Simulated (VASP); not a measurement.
VASP runs on TiAl (L1_0) share one base input (PBE GGA, plane waves, VASP's PBE PAW potentials (set 64)) and change the settings named in each case.

**KPOINTS**
```
kpoints
0
gamma
12 12 8
```

INCAR:
```
SYSTEM = TiAl
PREC = Accurate
ENCUT = 400
EDIFF = 1E-6
NELM = 100
ALGO = Normal
LREAL = .FALSE.
LASPH = .TRUE.
ISMEAR = 1
SIGMA = 0.1
GGA = PE
LMAXMIX = 4
LWAVE = .FALSE.
LCHARG = .FALSE.
ISIF = 2
```

POSCAR:
```
TiAl
1
    2.8293100000     0.0000000000     0.0000000000
    0.0000000000     2.7842810000     0.0000000000
    0.0000000000     0.0000000000     3.9676390000
Ti Al
1 1
Direct
  0.0000000000   0.0000000000   0.0000000000
  0.5242410000   0.5000000000   0.5000000000
```

POTCAR, in this order: Ti_sv Al (PBE.64 set). Program: vasp_std.

```tsv
change	E(σ→0) (eV/atom)	−TS (eV)	irreducible k-points
base run	-6.1782	0.0007	245
KPOINTS 8×8×5 Γ-centred mesh	-6.1713	-0.0012	75
KPOINTS 9×9×6 Γ-centred mesh	-6.1741	-0.0004	100
KPOINTS 10×10×7 Γ-centred mesh	-6.1752	-0.0019	144
KPOINTS 13×13×9 Γ-centred mesh	-6.1760	0.0003	245
KPOINTS 14×14×9 Γ-centred mesh	-6.1759	0.0001	320
KPOINTS 15×15×10 Γ-centred mesh	-6.1765	0.0000	384
KPOINTS 18×18×12 Γ-centred mesh	-6.1764	-0.0002	700
```

Left out are runs that ran out of time, are held back, or changed the cell or the kind of run, fixed moments of cells without a moment, rows past the twelfth, gaps on odd meshes, pressures of charged cells and columns that move by less than the noise.

The compound is TiAl in the L1_0 structure. The cell was not relaxed at this level, it is distorted from the ideal structure. The electron count is odd and the run is not spin-polarised, which forces a metal.
